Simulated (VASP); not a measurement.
All values below come from PBE GGA, VASP's PBE PAW potentials (set 64) (plane waves; VASP).

The input files of a VASP run:

KPOINTS:
```
kpoints
0
gamma
  4 4 4
0 0 0
```

### POSCAR
```
BN
1
    0.0000000000     1.8312860000     1.8312860000
    1.8312860000     0.0000000000     1.8312860000
    1.8312860000     1.8312860000     0.0000000000
B N
1 1
Direct
  0.0000000000   0.0000000000   0.0000000000
  0.2500000000   0.2500000000   0.2500000000
```

**INCAR**
```
SYSTEM  =  BN
PREC  =  Normal; ENCUT  =  500; LREAL  =  F
LASPH  =  T; NBANDS  =  160
EDIFF  =  1E-8; NELM  =  1; ALGO  =  Exact
ISMEAR  =  0; SIGMA  =  0.01
GGA  =  PE
LWAVE  =  T; LCHARG  =  F
LOPTICS  =  T
```

POTCAR, in this order: B_GW N_GW_new (PBE.64 set). Program: vasp_std. Read from the step before: WAVECAR.

Output

OUTCAR:
```
 ion  position               nearest neighbor table
   1  0.000  0.000  0.000-   2 1.59   2 1.59   2 1.59   2 1.59
   2  0.250  0.250  0.250-   1 1.59   1 1.59   1 1.59   1 1.59
  LATTYP: Found a face centered cubic cell.
 ALAT       =     3.6625720000
 Subroutine PRICEL returns:
 Original cell was already a primitive cell.
 Subroutine GETGRP returns: Found 24 space group operations
The static configuration has the point symmetry T_d .
The dynamic configuration has the point symmetry T_d .
 Subroutine INISYM returns: Found 24 space group operations
 Subroutine IBZKPT returns following result:
 Found      8 irreducible k-points:

 Following reciprocal coordinates:
            Coordinates               Weight
  0.000000  0.000000  0.000000      1.000000
  0.250000  0.000000  0.000000      8.000000
  0.500000  0.000000  0.000000      4.000000
  0.250000  0.250000  0.000000      6.000000
  0.500000  0.250000  0.000000     24.000000
 -0.250000  0.250000  0.000000     12.000000
  0.500000  0.500000  0.000000      3.000000
 -0.250000  0.500000  0.250000      6.000000
   k-points           NKPTS =      8   k-points in BZ     NKDIM =      8   number of bands    NBANDS=    160
...
```

**OSZICAR**
```
       N       E                     dE             d eps       ncg     rms          rms(c)
DIA:   1    -0.173706820627E+02   -0.17371E+02    0.00000E+00     0   0.000E+00
   1 F= -.17370682E+02 E0= -.17370682E+02  d E =0.000000E+00
 imaginary and real dielectric function
```

**OUTCAR**
```


 plasma frequency squared (from intraband transitions) (eV^2)
  --------------------------------------------------------------------------------------
       0.000       0.000       0.000
       0.000       0.000       0.000
       0.000       0.000       0.000

 plasma frequency squared (from interband transitions, int dw w eps(2)(w)) (eV^2)
  --------------------------------------------------------------------------------------
     952.765       0.000      -0.000      -0.000      -0.000      -0.000
      -0.000       0.000     952.765       0.000      -0.000       0.000
      -0.000       0.000      -0.000      -0.000     952.765       0.000
```
(Selected blocks of OUTCAR.)

**OUTCAR**
```
 val. band max:        8.2111744135   @ k =   0.0000   0.0000   0.0000

 cond. band min:      12.6034851351   @ k =   0.5000   0.5000   0.0000



 k-point     1 :       0.0000    0.0000    0.0000
  band No.  band energies     occupation
      1     -11.5969      2.00000
      2       8.2107      2.00000
      3       8.2112      2.00000
      4       8.2112      2.00000
      5      16.8131      0.00000
      6      16.8132      0.00000
      7      16.8132      0.00000
      8      17.9241      0.00000
      9      32.2081      0.00000
     10      35.4729      0.00000
     11      35.4729      0.00000
     12      36.0776      0.00000
     13      36.0777      0.00000
     14      36.0777      0.00000
     15      43.0301      0.00000
     16      53.9130      0.00000
     17      53.9134      0.00000
     18      53.9134      0.00000
     19      74.2263      0.00000
     20      74.2263      0.00000
     21      74.2263      0.00000
     22      78.3767      0.00000
     23      78.3767      0.00000
     24      80.8146      0.00000
     25      80.8146      0.00000
     26      80.8147      0.00000
     27      85.0382      0.00000
     28      85.0384      0.00000
     29      85.0384      0.00000
     30      91.5411      0.00000
     31     104.1411      0.00000
     32     104.1411      0.00000
     33     104.1411      0.00000
     34     107.9255      0.00000
     35     107.9255      0.00000
     36     109.6225      0.00000
     37     109.6225      0.00000
     38     109.6225      0.00000
     39     111.9573      0.00000
     40     111.9573      0.00000
     41     113.8930      0.00000
     42     113.8931      0.00000
     43     113.8931      0.00000
     44     114.8623      0.00000
     45     114.8623      0.00000
     46     114.8625      0.00000
     47     115.3758      0.00000
     48     116.0029      0.00000
     49     116.0029      0.00000
     50     116.0029      0.00000
     51     123.2449      0.00000
     52     124.7337      0.00000
...
```

This step starts from the orbitals of the step before and does one exact diagonalisation, to get many empty bands.

The compound is BN in the zinc blende structure. This cell is one point of a volume scan, at 1.04 of the reference volume. The k-mesh is coarse (spacing up to 0.74 per Å, 2π included), so the numbers may not be converged in it.
